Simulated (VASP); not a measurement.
CdF$_{2}$ has the cubic space group Fm-3m (No. 225), the fluorite structure, Pearson symbol cF12. Conventional cell: a = b = c = 5.493 Å, α = β = γ = 90.00°. Cd on 4a is surrounded by 8 F at 2.378 Å (cubic). F on 8c is coordinated by 4 Cd at 2.378 Å (tetrahedral). (Neighbours: up to the widest gap in distance over summed covalent radii, below 1.35, at either atom; cation-cation and far metal-metal contacts left out.)
(The calculation used a cell of 3 atoms; values per cell refer to that cell.)

These are PBE GGA, VASP's PBE PAW potentials (set 64) (plane waves; VASP) values and carry that method's errors. Settings: 600 eV cut-off, 8×8×8 Γ-centred mesh, Gaussian smearing of 0.050 eV, potentials Cd F.

Each relaxation starts from this cell; other phases were not tried. The starting cell is slightly stretched (its calculated pressure is -0.22 GPa, not zero), so the changes below include the removal of that stretch as well as the effect of the applied pressure.

Problem. The cell is relaxed at 1 GPa. What happens?

Solution. The volume per atom goes from 13.81 to 13.63 Å³ (-1.3 %), and the cell becomes a = 5.4691 Å, b = 5.4691 Å, c = 5.4691 Å, α = 90.00°, β = 90.00°, γ = 90.00°, space group Fm-3m. The gap on the mesh goes from 2.87 to 2.91 eV.

Problem. The cell is relaxed at 2 GPa. What happens?

Solution. The volume per atom goes from 13.81 to 13.50 Å³ (-2.2 %), and the cell becomes a = b = c = 5.451 Å, α = β = γ = 90.00°, space group Fm-3m. The gap on the mesh goes from 2.87 to 2.95 eV.

Failed runs are left out, and for metals the shear rows, which the mesh's noise covers.

The compound is CdF2 in the fluorite structure.
